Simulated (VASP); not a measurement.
An input for Quantum ESPRESSO's pw.x (written as the equivalent of a VASP run, and not itself run):

```
&CONTROL
  calculation = 'relax'
  pseudo_dir = './pseudo'
  outdir = './out'
  tprnfor = .true.
  tstress = .true.
  nstep = 30
  forc_conv_thr = 3.9e-05
/
&SYSTEM
  ibrav = 0
  nat = 4
  ntyp = 2
  ecutwfc = 96
  occupations = 'smearing'
  smearing = 'methfessel-paxton'
  degauss = 0.00735
  input_dft = 'pbe'
  nspin = 2
  starting_magnetization(1) = 0.29
  starting_magnetization(2) = -0.01
/
&ELECTRONS
  conv_thr = 7.3e-10
  electron_maxstep = 100
/
&IONS
/
ATOMIC_SPECIES
  Mn 54.938 Mn.upf
  As 74.922 As.upf
CELL_PARAMETERS angstrom
     1.8231376   -3.1577665    0.0000000
     1.8231376    3.1577665    0.0000000
     0.0000000    0.0000000    5.4965677
ATOMIC_POSITIONS crystal
  Mn   0.0000000  0.0000000  0.5000000
  Mn   0.0000000  0.0000000  0.0000000
  As   0.3333330  0.6666670  0.2500000
  As   0.6666670  0.3333330  0.7500000
K_POINTS automatic
  9 9 5 0 0 0
```

**Question.** Translate this input to VASP (INCAR, KPOINTS, POSCAR, choice of POTCAR).

**Answer.** One answer among several that fit: 
INCAR:
```
! general
SYSTEM   =  MnAs
PREC     =  Accurate
ENCUT    =  400   ! plane-wave cut-off (eV)
LREAL    =  .FALSE.   ! projection in real space or not
LASPH    =  .TRUE.

! electronic loop
EDIFF    =  1E-8   ! SCF stop (eV)
NELM     =  100   ! most electronic steps
ALGO     =  Normal   ! blocked Davidson
LMAXMIX  =  4   ! l cut-off of mixed one-centre charges

! smearing
ISMEAR   =  1   ! Methfessel-Paxton
SIGMA    =  0.1   ! width (eV)

! functional
GGA      =  PE

! spin
ISPIN    =  2
MAGMOM   =  2*2.9 2*-0.1

! ions
IBRION   =  1   ! quasi-Newton
NSW      =  30   ! most ionic steps
ISIF     =  2   ! forces and stress, cell fixed
EDIFFG   =  -0.001

! output
LWAVE    =  .FALSE.
LCHARG   =  .FALSE.
LORBIT   =  10
```

POSCAR:
```
MnAs
1
    1.8231376028    -3.1577664851     0.0000000000
    1.8231376028     3.1577664851     0.0000000000
    0.0000000000     0.0000000000     5.4965676819
Mn As
2 2
Direct
  0.0000000000   0.0000000000   0.5000000000
  0.0000000000   0.0000000000   0.0000000000
  0.3333330000   0.6666670000   0.2500000000
  0.6666670000   0.3333330000   0.7500000000
```

KPOINTS:
```
Automatic mesh
0
Gamma
9 9 5
0 0 0
```

POTCAR, in this order: Mn_pv As (PBE.64 set). Program: vasp_std.

The two are equivalent in intent, not identical: the potentials are each code's own (VASP's PAW set, PseudoDojo norm-conserving files in pw.x), so ENCUT and ecutwfc are chosen apart and not converted; conv_thr bounds pw.x's estimated SCF error, while EDIFF bounds the energy change between steps; starting_magnetization is a fraction of the valence charge and MAGMOM a moment in μB, so they match only roughly; forc_conv_thr acts on force components and is met together with etot_conv_thr.

The compound is MnAs in the NiAs type structure. It was relaxed first, which changed the volume by -7 %. The start is the result of an earlier pass.
